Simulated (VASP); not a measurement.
# PdCl4 (P4mm) in VASP: single point with PBE

Aim: the single point of PdCl4 with PBE.

All numbers are computed with VASP 6.6.1; they aren't measurements. Logs are shortened: lines on timing, memory, paths and dates and some standing lists are left out, and cuts for length are marked.

## Step 1: The cell of the first run

It takes space group P4mm (No. 99, tetragonal). Conventional cell: a = 6.248 Å, b = 6.248 Å, c = 4.920 Å, α = 90.00°, β = 90.00°, γ = 90.00°. Within 3.0 Å of Pd (site symmetry 4mm) lie 4 Cl at 2.27 Å. Within 3.3 Å of Cl (site symmetry m) lie 1 Pd at 2.27 Å and 4 Cl at 3.03 to 3.21 Å.

The cell was generated, and may not be a known phase.

## Step 2: Single point, PBE

INCAR

```
ALGO     = Normal         # electronic algorithm
EDIFF    = 1E-6           # SCF threshold, eV
ENCUT    = 520            # plane-wave cutoff, eV
GGA      = PE             # functional
ISIF     = 2              # what is computed and relaxed
ISMEAR   = 0              # smearing method
LASPH    = T              # aspherical terms in the spheres
LCHARG   = T              # write CHGCAR
LELF     = T              # ELF
LREAL    = F              # projectors in reciprocal space
LVHAR    = T            
LWAVE    = F              # write WAVECAR
NBANDS   = 27             # bands
NELM     = 60             # most SCF steps
PREC     = Accurate       # precision mode
SIGMA    = 0.15           # smearing width, eV
```

KPOINTS

```
k-points
0
Gamma
  3 3 2
```

POSCAR

```
PdCl4
1.0
    6.2479462583      0.0000000000      0.0000000000
    0.0000000000      6.2479462583      0.0000000000
    0.0000000000      0.0000000000      4.9199363673
Pd Cl
1 4
Direct
    0.5000000000      0.5000000000      1.1149828633
    0.7572135459      0.7572135459      0.1138956767
    0.2427864541      0.2427864541      0.1138956767
    0.2427864541      0.7572135459      0.1138956767
    0.7572135459      0.2427864541      0.1138956767
```

Potentials or basis: VASP PAW PBE potentials, release 64 (Pd, Cl).

Started as:

```sh
$ cat potpaw_PBE.64/Pd/POTCAR potpaw_PBE.64/Cl/POTCAR > POTCAR
$ mpirun -np 1 vasp_std > vasp.out
```

OUTCAR:

```text
EDIFF = 1E-6
   ENCUT = 520
   GGA = PE
   ISIF = 2
   ISMEAR = 0
   LASPH = T
   LREAL = F
   NELM = 60
   PREC = Accurate

 ion  position               nearest neighbor table
   1  0.500  0.500  0.115-   2 2.27   3 2.27   4 2.27   5 2.27
   2  0.757  0.757  0.114-   1 2.27
   3  0.243  0.243  0.114-   1 2.27
   4  0.243  0.757  0.114-   1 2.27
   5  0.757  0.243  0.114-   1 2.27

  LATTYP: Found a simple tetragonal cell.
 ALAT       =     6.2479462583
 C/A-ratio  =     0.7874485733

  Lattice vectors:

 A1 = (   6.2479462583,   0.0000000000,   0.0000000000)
 A2 = (   0.0000000000,   6.2479462583,   0.0000000000)
 A3 = (   0.0000000000,   0.0000000000,   4.9199363673)

Analysis of symmetry for initial positions (statically):
=====================================================================
 Subroutine PRICEL returns:
 Original cell was already a primitive cell.

 Routine SETGRP: Setting up the symmetry group for a
 simple tetragonal supercell.

 Subroutine GETGRP returns: Found  8 space group operations
 (whereof  8 operations were pure point group operations)
 out of a pool of 16 trial point group operations.

The static configuration has the point symmetry C_4v.

Analysis of symmetry for dynamics (positions and initial velocities):
=====================================================================
 Subroutine PRICEL returns:
 Original cell was already a primitive cell.

 Routine SETGRP: Setting up the symmetry group for a
 simple tetragonal supercell.

 Subroutine GETGRP returns: Found  8 space group operations
 (whereof  8 operations were pure point group operations)
 out of a pool of 16 trial point group operations.

The dynamic configuration has the point symmetry C_4v.

 Subroutine INISYM returns: Found  8 space group operations
 (whereof  8 operations are pure point group operations),
 and found     1 'primitive' translations

----------------------------------------------------------------------------------------

                                     Primitive cell

  volume of cell :     192.0587

  direct lattice vectors                    reciprocal lattice vectors
     6.247946258  0.000000000  0.000000000     0.160052593  0.000000000  0.000000000
     0.000000000  6.247946258  0.000000000     0.000000000  0.160052593  0.000000000
     0.000000000  0.000000000  4.919936367     0.000000000  0.000000000  0.203254661

  length of vectors
     6.247946258  6.247946258  4.919936367     0.160052593  0.160052593  0.203254661

  position of ions in fractional coordinates (direct lattice)
     0.500000000  0.500000000  0.114982863
     0.757213546  0.757213546  0.113895677
     0.242786454  0.242786454  0.113895677
     0.242786454  0.757213546  0.113895677
     0.757213546  0.242786454  0.113895677

  ion indices of the primitive-cell ions
   primitive index   ion index
                 1           1
                 2           2
                 3           3
                 4           4
                 5           5

----------------------------------------------------------------------------------------

 KPOINTS: k-points

Automatic generation of k-mesh.
 Grid dimensions read from file:
 generate k-points for:    3    3    2

 Generating k-lattice:

  Cartesian coordinates                     Fractional coordinates (reciprocal lattice)
     0.053350864  0.000000000  0.000000000     0.333333333  0.000000000  0.000000000
     0.000000000  0.053350864  0.000000000     0.000000000  0.333333333  0.000000000
     0.000000000  0.000000000  0.101627331     0.000000000  0.000000000  0.500000000

  Length of vectors
     0.053350864  0.053350864  0.101627331

  Shift w.r.t. Gamma in fractional coordinates (k-lattice)
     0.000000000  0.000000000  0.000000000

 Subroutine IBZKPT returns following result:
 ===========================================

 Found      6 irreducible k-points:

 Following reciprocal coordinates:
            Coordinates               Weight
  0.000000  0.000000  0.000000      1.000000
  0.333333  0.000000  0.000000      4.000000
  0.333333  0.333333  0.000000      4.000000
  0.000000  0.000000  0.500000      1.000000
  0.333333  0.000000  0.500000      4.000000
  0.333333  0.333333  0.500000      4.000000
   k-points           NKPTS =      6   k-points in BZ     NKDIM =      6   number of bands    NBANDS=     27
   number of dos      NEDOS =    301   number of ions     NIONS =      5
   total plane-waves  NPLWV =  92160
   dimension x,y,z NGX =    48 NGY =   48 NGZ =   40
   dimension x,y,z NGXF=    96 NGYF=   96 NGZF=   80
   ions per type =               1   4
   NGX,Y,Z   is equivalent  to a cutoff of  12.77, 12.77, 13.52 a.u.
   NGXF,Y,Z  is equivalent  to a cutoff of  25.54, 25.54, 27.03 a.u.
 SYSTEM =  unknown system
   PREC   = accura    normal or accurate (medium, high low for compatibility)
   ISTART =      0    job   : 0-new  1-cont  2-samecut
   ICHARG =      2    charge: 1-file 2-atom 10-const
   ISPIN  =      1    spin polarized calculation?
   LNONCOLLINEAR =      F non collinear calculations
   LSORBIT =      F    spin-orbit coupling
   LASPH  =      T    aspherical Exc in radial PAW
   ENCUT  =  520.0 eV  38.22 Ry    6.18 a.u.  11.62 11.62  9.15*2*pi/ulx,y,z
   NELM   =     60;   NELMIN=  2; NELMDL= -5     # of ELM steps
   EDIFF  = 0.1E-05   stopping-criterion for ELM
   LREAL  =      F    real-space projection
   EDIFFG = 0.1E-04   stopping-criterion for IOM
   NSW    =      0    number of steps for IOM
   IBRION =     -1    ionic relax: 0-MD 1-quasi-New 2-CG
   NFREE  =      0    steps in history (QN), initial steepest desc. (CG)
   ISIF   =      2    stress and relaxation
   ISYM   =      2    0-nonsym 1-usesym 2-fastsym
   POTIM  = 0.5000    time-step for ionic-motion
   TEBEG  =    0.0;   TEEND  =   0.0 temperature during run
   PSTRESS=    0.0 pullay stress
   NELECT =      38.0000    total number of electrons
   NUPDOWN=      -1.0000    fix difference up-down
   EMIN   =  10.00;   EMAX   =-10.00  energy-range for DOS
   EFERMI =   0.00;   METHOD = LEGACY
   ISMEAR =     0;   SIGMA  =   0.15  broadening in eV -4-tet -1-fermi 0-gaus
   EFERMI_NEDOS =   21; number of points for ismear=-14 and -15
   IALGO  =     38    algorithm
   IMIX   =      4    mixing-type and parameters
     AMIX     =   0.40;   BMIX     =  1.00
     AMIX_MAG =   1.60;   BMIX_MAG =  1.00
  volume/ion in A,a.u.               =      38.41       259.22
  Fermi-wavevector in a.u.,A,eV,Ry     =   0.953948  1.802700 12.381529  0.910017
  Thomas-Fermi vector in A             =   2.082650
   LORBIT       =      0    0 simple, 1 ext, 2 COOP (PROOUT), +10 PAW based schemes
   GGA     = PE    functional components
   LHFCALC =     F    Hartree Fock is set to
   AEXX    =    0.0000 exact exchange contribution
   IVDW    =     0    specifies the selected vdW correction
   LEPSILON=     F    determine dielectric tensor
   LRPA    =     F    only Hartree local field effects (RPA)
 non-spin polarized calculation
 Gauss-broadening in eV      SIGMA  =   0.15
  energy-cutoff  :      520.00
  volume of cell :      192.06
 maximum number of plane-waves:      5194
 NGX is ok and might be reduce to    48
   NGX = 23   NGY = 23   NGZ = 19

 number of electron      38.0000004 magnetization

 Free energy of the ion-electron system (eV)
  ---------------------------------------------------
  ext. energy  EPLUGINS =         0.00000000
  ---------------------------------------------------
  free energy    TOTEN  =       -12.87237141 eV

  energy without entropy =      -12.76423439  energy(sigma->0) =      -12.81830290

 E-fermi :  -2.1052     XC(G=0):  -6.5339

 val. band max:       -2.1267317683   @ k =   0.3333   0.0000   0.5000
 cond. band min:      -2.0570640308   @ k =   0.3333   0.0000   0.0000
 fundamental gap:      0.0696677375
 Fermi energy:        -2.1052158019

 k-point     1 :       0.0000    0.0000    0.0000
  band No.  band energies     occupation
      1     -16.5190      2.00000
      2     -15.7416      2.00000
      3     -15.7416      2.00000
      4     -15.4803      2.00000
      5      -6.9185      2.00000
      6      -6.3392      2.00000
[... 19 lines left out ...]
     26       6.8713      0.00000
     27       7.5433      0.00000

 k-point     2 :       0.3333    0.0000    0.0000
  band No.  band energies     occupation
      1     -16.3571      2.00000
      2     -15.9466      2.00000
      3     -15.7533      2.00000
      4     -15.4661      2.00000
      5      -6.6658      2.00000
      6      -6.5609      2.00000
[... 19 lines left out ...]
     26       7.3919      0.00000
     27       7.7188      0.00000

 k-point     3 :       0.3333    0.3333    0.0000
  band No.  band energies     occupation
      1     -16.2087      2.00000
      2     -15.9753      2.00000
      3     -15.7731      2.00000
      4     -15.6085      2.00000
      5      -7.0281      2.00000
      6      -6.0387      2.00000
[... 19 lines left out ...]
     26       6.6860      0.00000
     27       8.0101      0.00000

 k-point     4 :       0.0000    0.0000    0.5000
  band No.  band energies     occupation
      1     -16.5098      2.00000
      2     -15.7348      2.00000
      3     -15.7348      2.00000
      4     -15.4757      2.00000
      5      -6.9040      2.00000
      6      -6.3238      2.00000
[... 19 lines left out ...]
     26       6.7244      0.00000
     27       8.6948      0.00000

 k-point     5 :       0.3333    0.0000    0.5000
  band No.  band energies     occupation
      1     -16.3484      2.00000
      2     -15.9390      2.00000
      3     -15.7475      2.00000
      4     -15.4604      2.00000
      5      -6.6618      2.00000
      6      -6.5489      2.00000
[... 19 lines left out ...]
     26       7.4757      0.00000
     27       7.5009      0.00000

 k-point     6 :       0.3333    0.3333    0.5000
  band No.  band energies     occupation
      1     -16.2005      2.00000
      2     -15.9686      2.00000
      3     -15.7659      2.00000
      4     -15.6023      2.00000
      5      -7.0207      2.00000
      6      -6.0312      2.00000
[... 19 lines left out ...]
     26       7.0525      0.00000
     27       8.2105      0.00000

------------------------ aborting loop because EDIFF is reached ----------------------------------------

  FORCE on cell =-STRESS in cart. coord.  units (eV):
  Direction    XX          YY          ZZ          XY          YZ          ZX
  --------------------------------------------------------------------------------------
  -------------------------------------------------------------------------------------
  Total       -0.1425160     -0.1425160     -0.0789788      0.0000000      0.0000000      0.0000000
  in kB       -1.1888859     -1.1888859     -0.6588508      0.0000000      0.0000000      0.0000000
  external PRESSURE =      -1.0122076 kB  Pullay stress =       0.0000000 kB

 VOLUME and BASIS-vectors are now :
 -----------------------------------------------------------------------------
  energy-cutoff  :      520.00
  volume of cell :      192.06
      direct lattice vectors                 reciprocal lattice vectors
     6.247946258  0.000000000  0.000000000     0.160052593  0.000000000  0.000000000
     0.000000000  6.247946258  0.000000000     0.000000000  0.160052593  0.000000000
     0.000000000  0.000000000  4.919936367     0.000000000  0.000000000  0.203254661

 POSITION                                       TOTAL-FORCE (eV/Angst)
 -----------------------------------------------------------------------------------
      3.12397      3.12397      0.56571         0.000000      0.000000     -0.006553
      4.73103      4.73103      0.56036        -0.057416     -0.057416      0.001638
      1.51692      1.51692      0.56036         0.057416      0.057416      0.001638
      1.51692      4.73103      0.56036         0.057416     -0.057416      0.001638
      4.73103      1.51692      0.56036        -0.057416      0.057416      0.001638
 -----------------------------------------------------------------------------------
    total drift:                                0.000000     -0.000000     -0.000011

  FREE ENERGIE OF THE ION-ELECTRON SYSTEM (eV)
  ---------------------------------------------------
  free  energy   TOTEN  =       -12.8723714142 eV

  energy  without entropy=      -12.7642343856  energy(sigma->0) =      -12.81830290
```

Run time: 67 s. Hardware: 1 thread of Intel Xeon 8259CL, shared host; peak memory 0.29 GiB.

What came out:

```
Free energy            : -12.8724 eV
Pressure               : -0.1 GPa
Largest force          : 0.081 eV/Å
Band gap on the k mesh : 0.02 eV
```

Forces on the atoms (eV/Å):
```
Pd   0.000  0.000 -0.007
Cl  -0.057 -0.057  0.002
Cl   0.057  0.057  0.002
Cl   0.057 -0.057  0.002
Cl  -0.057  0.057  0.002
```

Caveat: the k points lie up to 0.64 Å⁻¹ apart; the smearing spreads over this small gap; this functional lacks dispersion, which binds layers or chains, so the pressure and a relaxed spacing across them are unreliable. A k mesh can miss the band edges.

The gap in the log of VASP goes by the Fermi energy; the results here count the filled bands.